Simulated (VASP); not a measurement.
The system is GaF.

```
CELL_PARAMETERS angstrom
0.00000 2.57696 2.57696
2.57696 0.00000 2.57696
2.57696 2.57696 0.00000
ATOMIC_POSITIONS crystal
Ga 0.25000 0.25000 0.25000
F 0.00000 0.00000 0.00000
```

The cell was built by a generator and needn't be a form met in nature.

Base run:

* Program: VASP 6.6.1
* Functional: SCAN
* Potentials or basis: VASP PAW PBE potentials, release 64 (Ga_d, F)
* Cutoff: 520 eV
* k mesh: 9 × 9 × 9
* Occupations: fermi-dirac, width 0.05 eV
* Spin: no spin polarisation

Its results: band gap on the k mesh 1.26 eV, direct; pressure 12.0 GPa.

Question: After a change of settings the same cell gave: band gap on the k mesh 0.96 eV, direct; pressure 12.3 GPa. Which change was it?
A. functional from SCAN to TPSS
B. functional from SCAN to PBE; further incar settings from ALGO = Normal; EDIFF = 1e-07 to ALGO = Normal; EDIFF = 1e-07; NBANDS = 17
C. functional from SCAN to PBEsol; further incar settings from ALGO = Normal; EDIFF = 1e-07 to ALGO = Normal; EDIFF = 1e-06; NBANDS = 17
D. functional from SCAN to MS2

Answer: A.

Caveats: the PAW data sets were made with another functional, which shifts forces and pressure a little; the mesh misses the band edges, which the band path finds closer together.

Cost: 10 timed runs behind this (inputs of 2 atoms) took 16 s to 3.3 min of wall time each (median 70 s), on one MPI rank of various Intel Xeon processors. For example: PBE band structure, 16 s; PBEsol band structure, 33 s; TPSS band structure, 2.3 min; MS2 band structure, 3.3 min. Each time covers all that its run computed. The hosts were shared with other jobs, which can slow a run.
